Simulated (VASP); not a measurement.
Method: PBE GGA with D3 dispersion (Becke-Johnson damping), VASP's PBE PAW potentials (set 64) (plane waves; VASP 6.6.1).

VASP input:

**INCAR**
```
# general
SYSTEM  = TaC
PREC    = Accurate
ENCUT   = 520   # plane-wave cut-off (eV)
LREAL   = .False.   # projection in real space or not
LASPH   = .True.   # aspherical one-centre terms

# electronic loop
EDIFF   = 1E-7
NELM    = 100   # most electronic steps
ALGO    = Normal   # blocked Davidson
LMAXMIX = 6   # l cut-off of mixed one-centre charges

# smearing
ISMEAR  = 1   # Methfessel-Paxton
SIGMA   = 0.1   # width (eV)

# functional
GGA     = PE
IVDW    = 12

# ions
ISIF    = 2

# output
LWAVE   = .False.
LCHARG  = .False.
```

POSCAR:
```
TaC
4.534840
  0.0000000000   0.4999999845   0.4999999845
  0.4999999845   0.0000000000   0.4999999845
  0.4999999845   0.4999999845   0.0000000000
Ta C
1 1
Cart
  0.0000000000   0.0000000000   0.0000000000
  0.4999999845   0.4999999845   0.4999999845
```

KPOINTS:
```
Automatic mesh
0
Gamma
14 14 14
0 0 0
```

POTCAR, in this order: Ta_pv C (PBE.64 set). Program: vasp_std.

Output

OSZICAR:
```
       N       E                     dE             d eps       ncg     rms          rms(c)
DAV:   1     0.761548963812E+02    0.76155E+02   -0.83325E+03  2288   0.132E+03
DAV:   2    -0.222904401555E+02   -0.98445E+02   -0.95164E+02  2644   0.313E+02
DAV:   3    -0.256236291852E+02   -0.33332E+01   -0.32369E+01  2942   0.519E+01
DAV:   4    -0.256708803881E+02   -0.47251E-01   -0.47091E-01  2696   0.580E+00
DAV:   5    -0.256717127034E+02   -0.83232E-03   -0.83145E-03  2980   0.602E-01    0.228E+01
DAV:   6    -0.222654339541E+02    0.34063E+01   -0.17240E+01  2503   0.319E+01    0.854E+00
DAV:   7    -0.221935887223E+02    0.71845E-01   -0.40285E-01  2576   0.544E+00    0.538E+00
DAV:   8    -0.221684108986E+02    0.25178E-01   -0.87091E-02  2447   0.287E+00    0.440E-01
DAV:   9    -0.221669660941E+02    0.14448E-02   -0.13416E-02  2608   0.756E-01    0.234E-01
DAV:  10    -0.221666558367E+02    0.31026E-03   -0.21982E-03  2608   0.404E-01    0.325E-02
DAV:  11    -0.221666388544E+02    0.16982E-04   -0.83103E-05  2734   0.965E-02    0.189E-02
DAV:  12    -0.221666368224E+02    0.20320E-05   -0.79155E-06  2732   0.290E-02    0.846E-03
DAV:  13    -0.221666365366E+02    0.28580E-06   -0.39673E-07  2508   0.770E-03    0.721E-04
DAV:  14    -0.221666365226E+02    0.14008E-07   -0.21316E-08  1273   0.130E-03
   1 F= -.23036556E+02 E0= -.23036351E+02  d E =-.613735E-03
```

File OUTCAR:
```
------------------------ aborting loop because EDIFF is reached ----------------------------------------
 Edisp (eV)   -0.86992
  FORCE on cell =-STRESS in cart. coord.  units (eV):
  Direction    XX          YY          ZZ          XY          YZ          ZX
  --------------------------------------------------------------------------------------
  Total      -2.53865    -2.53865    -2.53865     0.00000     0.00000     0.00000
  in kB    -174.45664  -174.45664  -174.45664     0.00000     0.00000     0.00000
  external pressure =     -174.46 kB  Pullay stress =        0.00 kB
  volume of cell :       23.31
      direct lattice vectors                 reciprocal lattice vectors
     0.000000000  2.267419930  2.267419930    -0.220514953  0.220514953  0.220514953
     2.267419930  0.000000000  2.267419930     0.220514953 -0.220514953  0.220514953
     2.267419930  2.267419930  0.000000000     0.220514953  0.220514953 -0.220514953
  FREE ENERGIE OF THE ION-ELECTRON SYSTEM (eV)
  ---------------------------------------------------
  free  energy   TOTEN  =       -23.0365556790 eV

  energy  without entropy=      -23.0359419444  energy(sigma->0) =      -23.03635110
```
(Selected blocks of OUTCAR.)

The compound is TaC in the rock salt structure. This cell is one point of a volume scan, at 1.06 of the reference volume. The electron count is odd and the run is not spin-polarised, which forces a metal.
